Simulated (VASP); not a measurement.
OSZICAR of a VASP run on FeNi₃:

OSZICAR:
```
       N       E                     dE             d eps       ncg     rms          rms(c)
DAV:   1    -0.719260205745E+02   -0.71926E+02   -0.21087E+00  8476   0.160E+01    0.890E+00
DAV:   2    -0.293627217111E+03   -0.22170E+03   -0.36127E+02  8120   0.352E+02    0.134E+02
DAV:   3    -0.712960264113E+02    0.22233E+03   -0.62021E+02  8224   0.999E+01    0.433E+01
DAV:   4    -0.718796552143E+02   -0.58363E+00   -0.75424E+01  5824   0.614E+01    0.177E+01
DAV:   5    -0.712818637643E+02    0.59779E+00   -0.97125E+00  5412   0.366E+01    0.735E+00
DAV:   6    -0.714506547289E+02   -0.16879E+00   -0.21847E+00  5084   0.218E+01    0.761E+00
DAV:   7    -0.713990991000E+02    0.51556E-01   -0.82925E-01  5056   0.144E+01    0.397E+00
DAV:   8    -0.713662889843E+02    0.32810E-01   -0.31636E-01  6684   0.759E+00    0.174E+00
DAV:   9    -0.714082139546E+02   -0.41925E-01   -0.14368E-01  5404   0.635E+00    0.301E+00
DAV:  10    -0.713561956379E+02    0.52018E-01   -0.10340E-01  4868   0.588E+00    0.987E-01
DAV:  11    -0.713549023190E+02    0.12933E-02   -0.34874E-02  6432   0.229E+00    0.119E+00
DAV:  12    -0.713595492078E+02   -0.46469E-02   -0.83853E-03  5328   0.136E+00    0.132E+00
DAV:  13    -0.713701093375E+02   -0.10560E-01   -0.66367E-03  4676   0.100E+00    0.105E+00
DAV:  14    -0.713799503859E+02   -0.98410E-02   -0.11809E-02  6060   0.151E+00    0.599E-01
DAV:  15    -0.713836935050E+02   -0.37431E-02   -0.32798E-03  5968   0.981E-01    0.453E-01
DAV:  16    -0.713891290144E+02   -0.54355E-02   -0.24909E-03  4752   0.459E-01    0.460E-01
DAV:  17    -0.713915357353E+02   -0.24067E-02   -0.80510E-04  5192   0.407E-01    0.391E-01
DAV:  18    -0.713945491773E+02   -0.30134E-02   -0.73274E-04  5036   0.353E-01    0.353E-01
DAV:  19    -0.713961419619E+02   -0.15928E-02   -0.45740E-04  5416   0.175E-01    0.361E-01
DAV:  20    -0.713970387808E+02   -0.89682E-03   -0.18315E-04  5108   0.121E-01    0.325E-01
DAV:  21    -0.713975505662E+02   -0.51179E-03   -0.19781E-04  5752   0.138E-01    0.270E-01
DAV:  22    -0.713973279528E+02    0.22261E-03   -0.12047E-04  5980   0.119E-01    0.203E-01
DAV:  23    -0.713970077332E+02    0.32022E-03   -0.10958E-04  5696   0.102E-01    0.168E-01
DAV:  24    -0.713960528856E+02    0.95485E-03   -0.27598E-04  6304   0.196E-01    0.737E-02
DAV:  25    -0.713966486438E+02   -0.59576E-03   -0.11241E-04  4780   0.628E-02    0.455E-02
DAV:  26    -0.713975476869E+02   -0.89904E-03   -0.62562E-05  4800   0.637E-02    0.281E-02
DAV:  27    -0.713977848911E+02   -0.23720E-03   -0.16848E-05  4736   0.298E-02    0.193E-02
DAV:  28    -0.713979114568E+02   -0.12657E-03   -0.73750E-06  3784   0.342E-02    0.194E-02
DAV:  29    -0.713981348715E+02   -0.22341E-03   -0.91576E-06  4288   0.197E-02    0.156E-02
DAV:  30    -0.713982233234E+02   -0.88452E-04   -0.37356E-06  3712   0.102E-02    0.153E-02
DAV:  31    -0.713982380713E+02   -0.14748E-04   -0.26881E-06  3384   0.144E-02    0.968E-03
DAV:  32    -0.713982421843E+02   -0.41130E-05   -0.21067E-06  3396   0.783E-03    0.661E-03
DAV:  33    -0.713982579390E+02   -0.15755E-04   -0.13625E-06  3240   0.701E-03    0.505E-03
DAV:  34    -0.713982633537E+02   -0.54147E-05   -0.28954E-07  2848   0.383E-03    0.412E-03
DAV:  35    -0.713982693243E+02   -0.59706E-05   -0.39147E-07  2972   0.316E-03    0.303E-03
DAV:  36    -0.713982691710E+02    0.15334E-06   -0.21530E-07  2816   0.268E-03
   1 F= -.71398269E+02 E0= -.71396942E+02  d E =-.398288E-02  mag=    14.4851
```

Q: Which electronic solver shows in the log?

A: It is blocked Davidson (ALGO = Normal, or the opening steps of other solvers). The INCAR had ALGO = Normal.

Q: How was spin treated?

A: Collinear spin (ISPIN = 2): the summary line carries one mag value, 14.49 μB in the cell.

Q: Can the final energy be trusted as converged?

A: The calculation finished and met its thresholds. It stopped with EDIFF = 1E-6, NELM = 100 (PBE GGA, plane waves, VASP's PBE PAW potentials (set 64)). This was a single-point run: the atoms were held fixed, and forces of up to 0.095 eV/Å remain, so the energy is converged for this geometry but isn't that of a fully relaxed slab.

The cell is a thin slab with vacuum, built from Ni3Fe (L1_2): (100) face.
